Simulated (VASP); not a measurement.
OSZICAR of a VASP run on Au (fcc):

OSZICAR:
```
       N       E                     dE             d eps       ncg     rms          rms(c)
DAV:   1     0.392361496329E+02    0.39236E+02   -0.55187E+03  4856   0.101E+03
DAV:   2    -0.309525979702E+01   -0.42331E+02   -0.39729E+02  4588   0.189E+02
DAV:   3    -0.347965874372E+01   -0.38440E+00   -0.37467E+00  5284   0.184E+01
DAV:   4    -0.348068928680E+01   -0.10305E-02   -0.10305E-02  4920   0.993E-01
DAV:   5    -0.348069582506E+01   -0.65383E-05   -0.65380E-05  4960   0.767E-02    0.792E+00
DAV:   6    -0.323558715781E+01    0.24511E+00   -0.83779E-01  4499   0.886E+00    0.516E+00
DAV:   7    -0.321968573616E+01    0.15901E-01   -0.66470E-02  4712   0.247E+00    0.260E+00
DAV:   8    -0.321783727118E+01    0.18485E-02   -0.14200E-03  4670   0.389E-01    0.232E-01
DAV:   9    -0.321782299884E+01    0.14272E-04   -0.10651E-05  4808   0.354E-02    0.320E-02
DAV:  10    -0.321782901388E+01   -0.60150E-05   -0.33692E-06  4773   0.234E-02    0.449E-03
DAV:  11    -0.321782888889E+01    0.12500E-06   -0.52887E-08  3531   0.226E-03    0.401E-04
DAV:  12    -0.321782885057E+01    0.38321E-07   -0.44823E-09  2318   0.765E-04
   1 F= -.32178289E+01 E0= -.32180122E+01  d E =0.550089E-03
```

**Question.** Which electronic solver shows in the log?

**Answer.** It is blocked Davidson (ALGO = Normal, or the opening steps of other solvers). The INCAR had ALGO = Normal.

**Question.** Can the final energy be trusted as converged?

**Answer.** Self-consistency was reached. It stopped with EDIFF = 1E-7, NELM = 100 (PBE GGA, plane waves, VASP's PBE PAW potentials (set 64)).

The crystal is elemental Au in the fcc structure. This cell was strained on purpose, by 0.005 along one cubic axis.
